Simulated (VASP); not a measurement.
# GaHSeCl₂: constrained RPA: how the levels kept from screening move one pair's Coulomb integrals

GaHSeCl₂, molecule in box, 5 atoms in the cell. PBE, constrained RPA for the effective Coulomb interaction; PAW potentials Cl_GW, Ga_d_GW, Se_GW, H_GW (PBE set).

Room added around the molecule (Å): 8; Target states: HOMO and LUMO; Empty bands asked for: 426; Cutoff of the response function (eV): 80.

## Input

INCAR.step1:
```
SYSTEM = GaHSeCl2
ENCUT = 420 ; PREC = Accurate
ISMEAR = -1 ; SIGMA = 0.02
LASPH = .True. ; EDIFF = 1E-7
GGA = PE ; ALGO = Normal
NELM = 150 ; LWAVE = .True.
LCHARG = .False.
```

INCAR.step2, as INCAR.step1 but for:
```
- NELM = 150
+ NELM = 40
+ NELMIN = 12
+ NBANDS = 443
+ LOPTICS = .True.
```

INCAR.step3:
```
SYSTEM = GaHSeCl2
ENCUT = 420 ; PREC = Accurate
ISMEAR = -1 ; SIGMA = 0.02
LASPH = .True. ; GGA = PE
ALGO = CRPA ; NBANDS = 444
ENCUTGW = 80 ; PRECFOCK = Fast
LOCALIZED_BASIS = BLOCH ; LWAVE = .False.
LCHARG = .False. ; NTARGET_STATES = 17 18
```

INCAR.step4, as INCAR.step3 but for:
```
+ NCRPA_BANDS = 17 18
```

INCAR.step5 to INCAR.step6 change the same tag again: NCRPA_BANDS = 16 17 18 19, 15 16 17 18 19 20.

KPOINTS:
```
k-points
0
Gamma
  1 1 1
```

POSCAR:
```
GaHSeCl2
1.0
   10.6000000000      0.0000000000      0.0000000000
    0.0000000000     11.8200000000      0.0000000000
    0.0000000000      0.0000000000     11.3000000000
Cl Ga Se H
2 1 1 1
Direct
    0.6227688700      0.4405626100      0.6461238900
    0.4191367900      0.3383206400      0.4096548700
    0.5006556600      0.4770939100      0.5019646000
    0.4604481100      0.6616793600      0.4502566300
    0.3772311300      0.6242343500      0.3538761100
```

Commands (each step's output is kept before the next begins):
```
cat potpaw_PBE.64/Cl_GW/POTCAR potpaw_PBE.64/Ga_d_GW/POTCAR potpaw_PBE.64/Se_GW/POTCAR potpaw_PBE.64/H_GW/POTCAR > POTCAR
cp INCAR.step1 INCAR
mpirun -np 4 vasp_std > vasp.out
cp INCAR.step2 INCAR
mpirun -np 4 vasp_std > vasp.out
cp INCAR.step3 INCAR
mpirun -np 4 vasp_std > vasp.out
rm WFULL*.tmp
cp INCAR.step4 INCAR
mpirun -np 4 vasp_std > vasp.out
rm WFULL*.tmp
cp INCAR.step5 INCAR
mpirun -np 4 vasp_std > vasp.out
rm WFULL*.tmp
cp INCAR.step6 INCAR
mpirun -np 4 vasp_std > vasp.out
```

## Result

- Smallest screened Coulomb mean in the table (eV): 5.82
- Largest (eV): 5.96

The same integrals with different levels kept from screening:

| Transitions left out of the screening | Number of target states | Screened Coulomb mean (eV) | Screened exchange between states (eV) | Bare exchange between states (eV) |
|---|---|---|---|---|
| nothing | 2 | 5.82 | 0.13 | 0.19 |
| HOMO and LUMO (bands 17 to 18) | 2 | 5.82 | 0.14 | 0.19 |
| HOMO-1 to LUMO+1 (bands 16 to 19) | 2 | 5.95 | 0.14 | 0.19 |
| HOMO-2 to LUMO+2 (bands 15 to 20) | 2 | 5.96 | 0.14 | 0.19 |

Target levels:

| Band | Energy (eV) | Occupation |
|---|---|---|
| 17 | -6.23 | 1.00 |
| 18 | -2.29 | 0.00 |

VASP 6.6.1 took 422 s on 4 cores (AMD EPYC 7R43 (Zen 3)), a shared host.
